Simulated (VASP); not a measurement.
Method: r2SCAN meta-GGA, VASP's PBE PAW potentials (set 64) (plane waves; VASP).

The input files of a VASP run:

File KPOINTS:
```
kpoints
0
Gamma
 6 6 4
0 0 0
```

**INCAR**
```
SYSTEM = ZrS2
PREC = Accurate
ENCUT = 480
EDIFF = 1E-7
NELM = 100
ALGO = Normal
LREAL = .FALSE.
LASPH = .TRUE.
ISMEAR = 0
SIGMA = 0.05
METAGGA = R2SCAN
LMIXTAU = .TRUE.
LMAXMIX = 4
LWAVE = .FALSE.
LCHARG = .FALSE.
ISIF = 2
```

File POSCAR:
```
ZrS2
1
    1.8452620298    -3.1960876116     0.0000000000
    1.8452620298     3.1960876116     0.0000000000
    0.0000000000     0.0000000000     6.0416152014
Zr S
1 2
Direct
  0.0000000000   0.0000000000   0.0000000000
  0.3333330000   0.6666670000   0.2378530909
  0.6666670000   0.3333330000   0.7621469091
```

POTCAR, in this order: Zr_sv S (PBE.64 set). Program: vasp_std.

Output of the run:

### OSZICAR
```
       N       E                     dE             d eps       ncg     rms          rms(c)
DAV:   1     0.144242028457E+03    0.14424E+03   -0.11891E+04   768   0.133E+03
DAV:   2    -0.436712760024E+02   -0.18791E+03   -0.18579E+03  1016   0.314E+02
DAV:   3    -0.541143423145E+02   -0.10443E+02   -0.10423E+02  1384   0.686E+01
DAV:   4    -0.543585195690E+02   -0.24418E+00   -0.24404E+00  1048   0.927E+00
DAV:   5    -0.543670378134E+02   -0.85182E-02   -0.85170E-02  1288   0.132E+00    0.180E+01
DAV:   6    -0.465805976158E+02    0.77864E+01   -0.95790E+00  1032   0.228E+01    0.885E+00
DAV:   7    -0.432156788155E+02    0.33649E+01   -0.20374E+00   896   0.107E+01    0.285E+00
DAV:   8    -0.436374071796E+02   -0.42173E+00   -0.23030E+00   984   0.103E+01    0.314E+00
DAV:   9    -0.444285547894E+02   -0.79115E+00   -0.20445E-01   784   0.436E+00    0.159E+00
DAV:  10    -0.441437792191E+02    0.28478E+00   -0.53456E-01   840   0.640E+00    0.652E-01
DAV:  11    -0.441489104991E+02   -0.51313E-02   -0.18822E-02  1040   0.124E+00    0.323E-01
DAV:  12    -0.441441284965E+02    0.47820E-02   -0.59715E-03  1072   0.545E-01    0.303E-01
DAV:  13    -0.441548833900E+02   -0.10755E-01   -0.94208E-03   800   0.966E-01    0.103E-01
DAV:  14    -0.441555823845E+02   -0.69899E-03   -0.20841E-03   824   0.508E-01    0.669E-02
DAV:  15    -0.441557584961E+02   -0.17611E-03   -0.10611E-03   816   0.384E-01    0.319E-02
DAV:  16    -0.441562008286E+02   -0.44233E-03   -0.68283E-04   856   0.258E-01    0.324E-02
DAV:  17    -0.441563018588E+02   -0.10103E-03   -0.56468E-05   944   0.728E-02    0.109E-02
DAV:  18    -0.441562678605E+02    0.33998E-04   -0.20360E-05  1032   0.324E-02    0.457E-03
DAV:  19    -0.441562651682E+02    0.26922E-05   -0.24024E-06   824   0.170E-02    0.291E-03
DAV:  20    -0.441562536035E+02    0.11565E-04   -0.62959E-07   920   0.857E-03    0.177E-03
DAV:  21    -0.441562534440E+02    0.15952E-06   -0.28139E-08   544   0.197E-03    0.158E-03
DAV:  22    -0.441562536660E+02   -0.22202E-06   -0.56403E-09   512   0.602E-04    0.137E-03
DAV:  23    -0.441562511187E+02    0.25473E-05   -0.14232E-07   496   0.347E-03    0.538E-04
DAV:  24    -0.441562508857E+02    0.23298E-06   -0.17349E-08   472   0.127E-03    0.471E-04
DAV:  25    -0.441562507043E+02    0.18146E-06   -0.28580E-09   448   0.407E-04    0.342E-04
DAV:  26    -0.441562507402E+02   -0.35958E-07   -0.98950E-10   472   0.231E-04
   1 F= -.44156251E+02 E0= -.44156251E+02  d E =-.254502E-12
```

**OUTCAR**
```
------------------------ aborting loop because EDIFF is reached ----------------------------------------
  FORCE on cell =-STRESS in cart. coord.  units (eV):
  Direction    XX          YY          ZZ          XY          YZ          ZX
  --------------------------------------------------------------------------------------
  Total        0.0213781      0.0213781      0.0228860     -0.0000000      0.0000000      0.0000000
  in kB        0.4806408      0.4806408      0.5145407     -0.0000000      0.0000000      0.0000000
  external PRESSURE =       0.4919408 kB  Pullay stress =       0.0000000 kB
  volume of cell :       71.26
      direct lattice vectors                 reciprocal lattice vectors
     1.845262030 -3.196087612  0.000000000     0.270964227 -0.156441268  0.000000000
     1.845262030  3.196087612  0.000000000     0.270964227  0.156441268  0.000000000
     0.000000000  0.000000000  6.041615201     0.000000000  0.000000000  0.165518651
 POSITION                                       TOTAL-FORCE (eV/Angst)
 -----------------------------------------------------------------------------------
      0.00000      0.00000      0.00000        -0.000000     -0.000000      0.000000
      1.84526      1.06536      1.43702         0.000000      0.000000     -0.014573
      1.84526     -1.06536      4.60460         0.000000     -0.000000      0.014573
 -----------------------------------------------------------------------------------
    total drift:                               -0.000000     -0.000000      0.000000
  FREE ENERGIE OF THE ION-ELECTRON SYSTEM (eV)
  ---------------------------------------------------
  free  energy   TOTEN  =       -44.1562507402 eV

  energy  without entropy=      -44.1562507402  energy(sigma->0) =      -44.15625074
```
(Selected blocks of OUTCAR.)

The compound is ZrS2 in the 1T layered structure. It was relaxed first, which changed the volume by +6 %.
